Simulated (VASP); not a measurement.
VASP runs on FeS$_{2}$ (space group Pnnm) share one base input (PBE GGA, plane waves, VASP's PBE PAW potentials (set 64)) and change the settings named in each case.

INCAR:
```
ALGO = Normal
EDIFF = 1E-6
ENCUT = 300
GGA = PE
ISIF = 2
ISMEAR = 0
LASPH = T
LCHARG = F
LMAXMIX = 4
LREAL = F
LWAVE = F
NELM = 100
PREC = Accurate
SIGMA = 0.01
SYSTEM = FeS2
```

KPOINTS:
```
Automatic mesh
0
G
7 6 9
```

File POSCAR:
```
FeS2
5.4817950
  0.8200863038   0.0000000000   0.0000000000
  0.0000000000   1.0000000000   0.0000000000
  0.0000000000   0.0000000000   0.6259022820
Fe S
2 4
Cartesian
  0.4100431519   0.5000000000   0.3129511410
  0.0000000000   0.0000000000   0.0000000000
  0.2456896558   0.8781800000   0.3129511410
  0.5743966481   0.1218200000   0.3129511410
  0.6557328077   0.6218200000   0.0000000000
  0.1643534962   0.3781800000   0.0000000000
```

POTCAR, in this order: Fe S (PBE.64 set). Program: vasp_std.

```tsv
change	E(σ→0) (eV/atom)	pressure (GPa)	gap on the mesh (eV)
base run	-6.0046	-5.71	0.75
NBANDS = 28	-6.0046	-5.74	0.75
KPOINTS 5×4×7 Γ-centred mesh shifted by (0.5, 0.5, 0.5)	…	…	…
ISMEAR = -1, ISPIN = 2, parallel starting moments of 4 μB on Fe, SIGMA = 0.02	-6.0046	-5.72	0.75
ENCUT = 390	-6.0059	-5.49	0.75
EDIFF = 1E-03	-6.0046	-5.28	0.75
```

Problem. Complete the blanks.

Solution. 
- KPOINTS 5×4×7 Γ-centred mesh shifted by (0.5, 0.5, 0.5), E(σ→0) (eV/atom): -6.0047
- KPOINTS 5×4×7 Γ-centred mesh shifted by (0.5, 0.5, 0.5), pressure (GPa): -5.71
- KPOINTS 5×4×7 Γ-centred mesh shifted by (0.5, 0.5, 0.5), gap on the mesh (eV): 0.81

Energies of different potentials or functionals have different zeros. At this cut-off the stress carries a Pulay error, which pulls relaxed volumes low.

The structure comes from a computed database's FeS2 entry; how it stands against other phases isn't given here. The cell was not relaxed at this level, and it may have been scaled. The base run is not spin-polarised. The run with ISPIN = 2, started from parallel Fe moments, ends at the same energy and gap to the digits shown.
